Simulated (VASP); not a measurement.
# YC2 (P6_3/mmc) in VASP: a series of runs

The runs below take YC2 through single point, relaxation of cell and atoms, with PBEsol.

All numbers are computed with VASP 6.6.1; they aren't measurements. Logs are shortened: lines on timing, memory, paths and dates and some standing lists are left out, and cuts for length are marked.

### Step 1. The cell of the first run

The structure is hexagonal, space group P6_3/mmc (No. 194). The conventional cell has a = 3.600 Å, b = 3.600 Å, c = 4.439 Å, α = 90.00°, β = 90.00°, γ = 120.00°. Within 2.8 Å of Y (site symmetry -6m2) lie 11 C at 2.08 to 2.36 Å. C (site symmetry -3m) has 8 C at 2.22 to 2.36 Å and 6 Y at 2.36 Å within 2.9 Å. Within 2.8 Å of C (site symmetry -6m2) lie 5 Y at 2.08 to 2.22 Å and 6 C at 2.36 Å.

### Step 2. Single point, PBEsol

File INCAR:

```
PREC     = Accurate       # precision mode
ENCUT    = 600            # plane-wave cutoff, eV
EDIFF    = 1E-6           # SCF threshold, eV
ISMEAR   = 0              # smearing method
SIGMA    = 0.1            # smearing width, eV
LREAL    = False          # projectors in reciprocal space
LASPH    = True           # aspherical terms in the spheres
NELM     = 120            # most SCF steps
ALGO     = Normal         # electronic algorithm
ISIF     = 2              # what is computed and relaxed
LWAVE    = False          # write WAVECAR
LCHARG   = False          # write CHGCAR
GGA      = PS             # functional
NBANDS   = 28             # bands
GGA_COMPAT= False
```

File KPOINTS:

```
Automatic mesh
0
Gamma
  6 6 4
```

File POSCAR:

```
YC2
1.0
    3.6000000000      0.0000000000      0.0000000000
   -1.8000000000      3.1176914500      0.0000000000
    0.0000000000      0.0000000000      4.4390000000
Y C
2 4
Direct
    0.3333333300      0.6666666700      0.7500000000
    0.6666666700      0.3333333300      0.2500000000
    0.0000000000      0.0000000000      0.0000000000
    0.0000000000      0.0000000000      0.5000000000
    0.3333333300      0.6666666700      0.2500000000
    0.6666666700      0.3333333300      0.7500000000
```

Potentials or basis: VASP PAW PBE potentials, release 64 (Y_sv, C).

Command:

```sh
$ cat potpaw_PBE.64/Y_sv/POTCAR potpaw_PBE.64/C/POTCAR > POTCAR
$ mpirun -np 1 vasp_std > vasp.out
```

OUTCAR:

```text
PREC = Accurate
   ENCUT = 600
   EDIFF = 1E-6
   ISMEAR = 0
   LREAL = False
   LASPH = True
   NELM = 120
   ISIF = 2
   GGA = PS

 ion  position               nearest neighbor table
   1  0.333  0.667  0.750-   6 2.08   6 2.08   6 2.08   5 2.22   5 2.22   3 2.36   4 2.36   4 2.36
                             3 2.36   4 2.36   3 2.36   2 3.04   2 3.04   2 3.04   2 3.04   2 3.04
   2  0.667  0.333  0.250-   5 2.08   5 2.08   5 2.08   6 2.22   6 2.22   3 2.36   4 2.36   3 2.36
                             4 2.36   3 2.36   4 2.36   1 3.04   1 3.04   1 3.04   1 3.04   1 3.04
   3  0.000  0.000  0.000-   1 2.36   2 2.36   1 2.36   2 2.36   2 2.36   1 2.36
   4  0.000  0.000  0.500-   1 2.36   2 2.36   1 2.36   2 2.36   2 2.36   1 2.36
   5  0.333  0.667  0.250-   2 2.08   2 2.08   2 2.08   1 2.22   1 2.22
   6  0.667  0.333  0.750-   1 2.08   1 2.08   1 2.08   2 2.22   2 2.22

  LATTYP: Found a hexagonal cell.
 ALAT       =     3.6000000000
 C/A-ratio  =     1.2330555556

  Lattice vectors:

 A1 = (   3.6000000000,   0.0000000000,   0.0000000000)
 A2 = (  -1.8000000000,   3.1176914500,   0.0000000000)
 A3 = (   0.0000000000,   0.0000000000,   4.4390000000)

Analysis of symmetry for initial positions (statically):
=====================================================================
 Subroutine PRICEL returns:
 Original cell was already a primitive cell.

 Routine SETGRP: Setting up the symmetry group for a
 hexagonal supercell.

 Subroutine GETGRP returns: Found 24 space group operations
 (whereof 12 operations were pure point group operations)
 out of a pool of 24 trial point group operations.

The static configuration has the point symmetry D_3d.
 The point group associated with its full space group is D_6h.

Analysis of symmetry for dynamics (positions and initial velocities):
=====================================================================
 Subroutine PRICEL returns:
 Original cell was already a primitive cell.

 Routine SETGRP: Setting up the symmetry group for a
 hexagonal supercell.

 Subroutine GETGRP returns: Found 24 space group operations
 (whereof 12 operations were pure point group operations)
 out of a pool of 24 trial point group operations.

The dynamic configuration has the point symmetry D_3d.
 The point group associated with its full space group is D_6h.

 Subroutine INISYM returns: Found 24 space group operations
 (whereof 12 operations are pure point group operations),
 and found     1 'primitive' translations

----------------------------------------------------------------------------------------

                                     Primitive cell

  volume of cell :      49.8220

  direct lattice vectors                    reciprocal lattice vectors
     3.600000000  0.000000000  0.000000000     0.277777778  0.160375075  0.000000000
    -1.800000000  3.117691450  0.000000000     0.000000000  0.320750150  0.000000000
     0.000000000  0.000000000  4.439000000     0.000000000  0.000000000  0.225275963

  length of vectors
     3.600000000  3.599999997  4.439000000     0.320750150  0.320750150  0.225275963

  position of ions in fractional coordinates (direct lattice)
     0.333333330  0.666666670  0.750000000
     0.666666670  0.333333330  0.250000000
     0.000000000  0.000000000  0.000000000
     0.000000000  0.000000000  0.500000000
     0.333333330  0.666666670  0.250000000
     0.666666670  0.333333330  0.750000000

  ion indices of the primitive-cell ions
   primitive index   ion index
                 1           1
                 2           2
                 3           3
                 4           4
                 5           5
                 6           6

----------------------------------------------------------------------------------------

 KPOINTS: Automatic mesh

Automatic generation of k-mesh.
 Grid dimensions read from file:
 generate k-points for:    6    6    4

 Generating k-lattice:

  Cartesian coordinates                     Fractional coordinates (reciprocal lattice)
     0.046296296  0.026729179  0.000000000     0.166666667  0.000000000  0.000000000
     0.000000000  0.053458358  0.000000000     0.000000000  0.166666667  0.000000000
     0.000000000  0.000000000  0.056318991     0.000000000  0.000000000  0.250000000

  Length of vectors
     0.053458358  0.053458358  0.056318991

  Shift w.r.t. Gamma in fractional coordinates (k-lattice)
     0.000000000  0.000000000  0.000000000

 Subroutine IBZKPT returns following result:
 ===========================================

 Found     21 irreducible k-points:

 Following reciprocal coordinates:
            Coordinates               Weight
  0.000000  0.000000  0.000000      1.000000
  0.166667  0.000000  0.000000      6.000000
  0.333333  0.000000  0.000000      6.000000
  0.500000  0.000000  0.000000      3.000000
  0.166667  0.166667  0.000000      6.000000
  0.333333  0.166667  0.000000     12.000000
[... 13 lines left out ...]
  0.333333  0.166667  0.500000     12.000000
  0.333333  0.333333  0.500000      2.000000
   k-points           NKPTS =     21   k-points in BZ     NKDIM =     21   number of bands    NBANDS=     28
   number of dos      NEDOS =    301   number of ions     NIONS =      6
   total plane-waves  NPLWV =  32400
   dimension x,y,z NGX =    30 NGY =   30 NGZ =   36
   dimension x,y,z NGXF=    60 NGYF=   60 NGZF=   72
   ions per type =               2   4
   NGX,Y,Z   is equivalent  to a cutoff of  13.85, 13.85, 13.48 a.u.
   NGXF,Y,Z  is equivalent  to a cutoff of  27.71, 27.71, 26.96 a.u.
 SYSTEM =  unknown system
   PREC   = accura    normal or accurate (medium, high low for compatibility)
   ISTART =      0    job   : 0-new  1-cont  2-samecut
   ICHARG =      2    charge: 1-file 2-atom 10-const
   ISPIN  =      1    spin polarized calculation?
   LNONCOLLINEAR =      F non collinear calculations
   LSORBIT =      F    spin-orbit coupling
   LASPH  =      T    aspherical Exc in radial PAW
   ENCUT  =  600.0 eV  44.10 Ry    6.64 a.u.   7.19  7.19  8.87*2*pi/ulx,y,z
   NELM   =    120;   NELMIN=  2; NELMDL= -5     # of ELM steps
   EDIFF  = 0.1E-05   stopping-criterion for ELM
   LREAL  =      F    real-space projection
   EDIFFG = 0.1E-04   stopping-criterion for IOM
   NSW    =      0    number of steps for IOM
   IBRION =     -1    ionic relax: 0-MD 1-quasi-New 2-CG
   NFREE  =      0    steps in history (QN), initial steepest desc. (CG)
   ISIF   =      2    stress and relaxation
   ISYM   =      2    0-nonsym 1-usesym 2-fastsym
   POTIM  = 0.5000    time-step for ionic-motion
   TEBEG  =    0.0;   TEEND  =   0.0 temperature during run
   PSTRESS=    0.0 pullay stress
   NELECT =      38.0000    total number of electrons
   NUPDOWN=      -1.0000    fix difference up-down
   EMIN   =  10.00;   EMAX   =-10.00  energy-range for DOS
   EFERMI =   0.00;   METHOD = LEGACY
   ISMEAR =     0;   SIGMA  =   0.10  broadening in eV -4-tet -1-fermi 0-gaus
   EFERMI_NEDOS =   21; number of points for ismear=-14 and -15
   IALGO  =     38    algorithm
   IMIX   =      4    mixing-type and parameters
     AMIX     =   0.40;   BMIX     =  1.00
     AMIX_MAG =   1.60;   BMIX_MAG =  1.00
  volume/ion in A,a.u.               =       8.30        56.04
  Fermi-wavevector in a.u.,A,eV,Ry     =   1.495762  2.826580 30.440360  2.237303
  Thomas-Fermi vector in A             =   2.607865
   LORBIT       =      0    0 simple, 1 ext, 2 COOP (PROOUT), +10 PAW based schemes
   GGA     = PS    functional components
   LHFCALC =     F    Hartree Fock is set to
   AEXX    =    0.0000 exact exchange contribution
   IVDW    =     0    specifies the selected vdW correction
   LEPSILON=     F    determine dielectric tensor
   LRPA    =     F    only Hartree local field effects (RPA)
 non-spin polarized calculation
 Gauss-broadening in eV      SIGMA  =   0.10
  energy-cutoff  :      600.00
  volume of cell :       49.82
 maximum number of plane-waves:      1695
 NGX is ok and might be reduce to    30
   NGX = 15   NGY = 15   NGZ = 17

 number of electron      38.0000000 magnetization

 Free energy of the ion-electron system (eV)
  ---------------------------------------------------
  ext. energy  EPLUGINS =         0.00000000
  ---------------------------------------------------
  free energy    TOTEN  =       -36.88941928 eV

  energy without entropy =      -36.86984655  energy(sigma->0) =      -36.87963291

 E-fermi :   8.6447     XC(G=0): -13.7897

 val. band max:        8.6060673738   @ k =   0.3333   0.0000   0.0000
 cond. band min:       8.6563965584   @ k =   0.1667   0.1667   0.0000
 fundamental gap:      0.0503291846
 Fermi energy:         8.6447290712

 k-point     1 :       0.0000    0.0000    0.0000
  band No.  band energies     occupation
      1     -31.8373      2.00000
      2     -31.1810      2.00000
      3     -13.6783      2.00000
      4     -12.3632      2.00000
      5     -12.3632      2.00000
      6     -11.6675      2.00000
[... 20 lines left out ...]
     27      14.5275      0.00000
     28      20.4336      0.00000

 k-point     2 :       0.1667    0.0000    0.0000
  band No.  band energies     occupation
      1     -31.7775      2.00000
      2     -31.1971      2.00000
      3     -13.5050      2.00000
      4     -12.7656      2.00000
      5     -12.5410      2.00000
      6     -12.1121      2.00000
[... 20 lines left out ...]
     27      14.2830      0.00000
     28      19.1299      0.00000

 k-point     3 :       0.3333    0.0000    0.0000
  band No.  band energies     occupation
      1     -31.6334      2.00000
      2     -31.2527      2.00000
      3     -13.5346      2.00000
      4     -13.0540      2.00000
      5     -12.8266      2.00000
      6     -12.6938      2.00000
[... 523 lines left out ...]
      3     -13.9901      2.00000
      4     -13.9901      2.00000
      5     -12.6489      2.00000
      6     -12.6489      2.00000
[... 20 lines left out ...]
     27      17.5600      0.00000
     28      17.5600      0.00000

 k-point    21 :       0.3333    0.3333    0.5000
  band No.  band energies     occupation
      1     -31.4045      2.00000
      2     -31.4045      2.00000
      3     -13.9371      2.00000
      4     -13.9371      2.00000
      5     -13.0079      2.00000
      6     -13.0079      2.00000
[... 20 lines left out ...]
     27      17.7818      0.00000
     28      17.7819      0.00000

------------------------ aborting loop because EDIFF is reached ----------------------------------------

  FORCE on cell =-STRESS in cart. coord.  units (eV):
  Direction    XX          YY          ZZ          XY          YZ          ZX
  --------------------------------------------------------------------------------------
  -------------------------------------------------------------------------------------
  Total       36.3624144     36.3624144     36.3107180      0.0000000      0.0000000      0.0000000
  in kB     1169.3446068   1169.3446041   1167.6821497      0.0000000      0.0000000      0.0000000
  external PRESSURE =    1168.7904535 kB  Pullay stress =       0.0000000 kB

 VOLUME and BASIS-vectors are now :
 -----------------------------------------------------------------------------
  energy-cutoff  :      600.00
  volume of cell :       49.82
      direct lattice vectors                 reciprocal lattice vectors
     3.600000000  0.000000000  0.000000000     0.277777778  0.160375075  0.000000000
    -1.800000000  3.117691450  0.000000000     0.000000000  0.320750150  0.000000000
     0.000000000  0.000000000  4.439000000     0.000000000  0.000000000  0.225275963

 POSITION                                       TOTAL-FORCE (eV/Angst)
 -----------------------------------------------------------------------------------
     -0.00000      2.07846      3.32925         0.000000     -0.000000      0.000000
      1.80000      1.03923      1.10975        -0.000000      0.000000      0.000000
      0.00000      0.00000      0.00000        -0.000000     -0.000000      0.000000
      0.00000      0.00000      2.21950         0.000000     -0.000000      0.000000
     -0.00000      2.07846      1.10975         0.000000     -0.000000      0.000000
      1.80000      1.03923      3.32925        -0.000000      0.000000      0.000000
 -----------------------------------------------------------------------------------
    total drift:                               -0.000003      0.000002      0.000000

  FREE ENERGIE OF THE ION-ELECTRON SYSTEM (eV)
  ---------------------------------------------------
  free  energy   TOTEN  =       -36.8894192805 eV

  energy  without entropy=      -36.8698465452  energy(sigma->0) =      -36.87963291
```

Wall time 69 s (1 thread of AMD EPYC 7R13, shared host); peak memory 0.18 GiB.

What came out:

```yaml
Free_energy: -36.8894 eV
Pressure: 116.9 GPa
Band_gap_on_the_k_mesh: zero (bands 19 and 20 overlap by 2.69 eV)
```

Stress tensor (GPa, compression positive):
```
116.93   0.00   0.00
  0.00 116.93   0.00
  0.00   0.00 116.77
```

Levels at points of the mesh, in eV from the Fermi level:
| k point | band 17 | band 18 | band 19 | band 20 | band 21 | band 22 |
| --- | --- | --- | --- | --- | --- | --- |
| (0.00, 0.00, 0.00) | -3.36 | -1.78 | -1.78 | -0.42 | 1.36 | 1.36 |
| (0.50, 0.00, 0.00) | -1.56 | -1.21 | -0.52 | -0.18 | 0.22 | 2.33 |
| (0.00, 0.00, 0.50) | -3.11 | -3.11 | 1.93 | 1.93 | 2.20 | 2.20 |
| (0.50, 0.00, 0.50) | -1.74 | -1.74 | 0.03 | 0.03 | 0.19 | 0.19 |

Caveat: the cell stands under pressure; the PAW data sets were made with another functional, which shifts forces and pressure a little.

### Step 3. Single point, PBEsol

This run uses another cell than the first one, of 8.26 Å³/atom.

File INCAR:

```
SYSTEM = YC2
ALGO = Normal
EDIFF = 1E-6
ENCUT = 520
GGA = PS
ISIF = 2
ISMEAR = 0
LASPH = .True.
LCHARG = .False.
LREAL = .False.
LWAVE = .False.
NBANDS = 28
NELM = 100
PREC = Accurate
SIGMA = 0.1
```

File KPOINTS:

```
k-points
0
Gamma
  12 12 8
  0 0 0
```

File POSCAR:

```
YC2
1.0
    3.5930976540      0.0000000000      0.0000000000
   -1.7965488270      3.1117138466      0.0000000000
    0.0000000000      0.0000000000      4.4339608878
Y C
2 4
Direct
    0.3333333333      0.6666666667      0.7500000000
    0.6666666667      0.3333333333      0.2500000000
    0.0000000000      0.0000000000      0.0000000000
    0.0000000000      0.0000000000      0.5000000000
    0.3333333333      0.6666666667      0.2500000000
    0.6666666667      0.3333333333      0.7500000000
```

Potentials or basis: VASP PAW PBE potentials, release 64 (Y_sv, C).

Command:

```sh
$ cat potpaw_PBE.64/Y_sv/POTCAR potpaw_PBE.64/C/POTCAR > POTCAR
$ mpirun -np 1 vasp_std > vasp.out
```

It took 85 s on 1 thread of AMD EPYC 9R45 (Zen 5), shared host; peak memory 0.24 GiB.

It converged, with:

```yaml
Free_energy: -36.7143 eV
Pressure: 119.4 GPa
Band_gap_on_the_k_mesh: zero (bands 19 and 20 overlap by 3.06 eV)
```

Stress tensor (GPa, compression positive):
```
119.40   0.00   0.00
  0.00 119.40   0.00
  0.00   0.00 119.27
```

Levels at points of the mesh, in eV from the Fermi level:
| k point | band 17 | band 18 | band 19 | band 20 | band 21 | band 22 |
| --- | --- | --- | --- | --- | --- | --- |
| (0.00, 0.00, 0.00) | -3.30 | -1.71 | -1.71 | -0.34 | 1.43 | 1.43 |
| (0.50, 0.00, 0.00) | -1.48 | -1.14 | -0.43 | -0.10 | 0.30 | 2.42 |
| (0.00, 0.00, 0.50) | -3.02 | -3.02 | 2.02 | 2.02 | 2.30 | 2.30 |
| (0.50, 0.00, 0.50) | -1.66 | -1.66 | 0.10 | 0.10 | 0.26 | 0.26 |

Caveat: the cell stands under pressure; the PAW data sets were made with another functional, which shifts forces and pressure a little.

### Step 4. Relaxation of cell and atoms, PBEsol, target pressure 120 GPa, at which the enthalpy is minimised

This run uses another cell than the first one, of 8.27 Å³/atom.

File INCAR:

```
ALGO = Normal ; EDIFF = 1E-6
EDIFFG = -0.002 ; ENCUT = 600
GGA = PS ; IBRION = 2
ISIF = 3 ; ISMEAR = 0
LASPH = T ; LCHARG = F
LREAL = F ; LWAVE = F
NELM = 100 ; NSW = 100
PREC = Accurate ; PSTRESS = 1200.0
SIGMA = 0.1
```

File KPOINTS:

```
k-points
0
Gamma
  12 12 8
```

Changes to POSCAR since step 3:

```diff
@@ -2,5 +2,5 @@
 1.0
-    3.5930976540      0.0000000000      0.0000000000
-   -1.7965488270      3.1117138466      0.0000000000
-    0.0000000000      0.0000000000      4.4339608878
+    3.5946249451      0.0000000000      0.0000000000
+   -1.7973124726      3.1130365195      0.0000000000
+    0.0000000000      0.0000000000      4.4327481487
 Y C
```

Command:

```sh
$ cat potpaw_PBE.64/Y_sv/POTCAR potpaw_PBE.64/C/POTCAR > POTCAR
$ mpirun -np 1 vasp_std > vasp.out
```

Run time: 3.8 min. Hardware: 1 thread of AMD EPYC 9R45 (Zen 5), shared host; peak memory 0.26 GiB.

It converged, with:

| Quantity | Value |
| --- | --- |
| Free energy | -36.6602 eV |
| Relaxed volume | 8.25 Å³/atom |
| Relaxed cell | a = 3.591 Å, b = 3.591 Å, c = 4.432 Å, α = 90.00°, β = 90.00°, γ = 120.00° |
| Space group after relaxing (to 0.1 Å) | P6_3/mmc (No. 194) |
| Energy change on relaxing (the run minimises the enthalpy) | +13.0 meV/atom |
| Ionic steps | 5 |
| Pressure after relaxing | 120.0 GPa |
| Band gap on the k mesh | zero (bands 19 and 20 overlap by 3.07 eV) |

The path:
```csv
step,energy change (eV),largest force (eV/Å),pressure (GPa),volume (Å³)
1,0.0000,0.0000,118.93,49.60
2,0.2983,0.0000,123.13,49.21
3,0.0774,0.0000,119.99,49.50
4,0.0789,0.0000,120.01,49.50
5,0.0781,0.0000,120.02,49.50
```

Final structure:
```
CELL_PARAMETERS angstrom
3.59130 0.00000 0.00000
-1.79565 3.11016 0.00000
0.00000 0.00000 4.43157
ATOMIC_POSITIONS crystal
Y 0.33333 0.66667 0.75000
Y 0.66667 0.33333 0.25000
C 0.00000 0.00000 0.00000
C 0.00000 0.00000 0.50000
C 0.33333 0.66667 0.25000
C 0.66667 0.33333 0.75000
```

Levels at points of the mesh, in eV from the Fermi level:
| k point | band 15 | band 16 | band 17 | band 18 | band 19 | band 20 | band 21 | band 22 | band 23 |
| --- | --- | --- | --- | --- | --- | --- | --- | --- | --- |
| (0.00, 0.00, 0.00) | -3.52 | -3.52 | -3.30 | -1.71 | -1.71 | -0.34 | 1.43 | 1.43 | 1.67 |
| (0.50, 0.00, 0.00) | -2.88 | -2.84 | -1.48 | -1.14 | -0.43 | -0.10 | 0.29 | 2.42 | 3.43 |
| (0.00, 0.00, 0.50) | -6.21 | -6.21 | -3.03 | -3.03 | 2.02 | 2.02 | 2.30 | 2.30 | 2.30 |
| (0.50, 0.00, 0.50) | -3.46 | -3.46 | -1.66 | -1.66 | 0.10 | 0.10 | 0.26 | 0.26 | 2.69 |

Caveat: the cell is relaxed towards a set pressure, so the run minimises the enthalpy, not the energy; the PAW data sets were made with another functional, which shifts forces and pressure a little.

[end of part 1 of 2]

The gap in the log of VASP goes by the Fermi energy; the results here count the filled bands.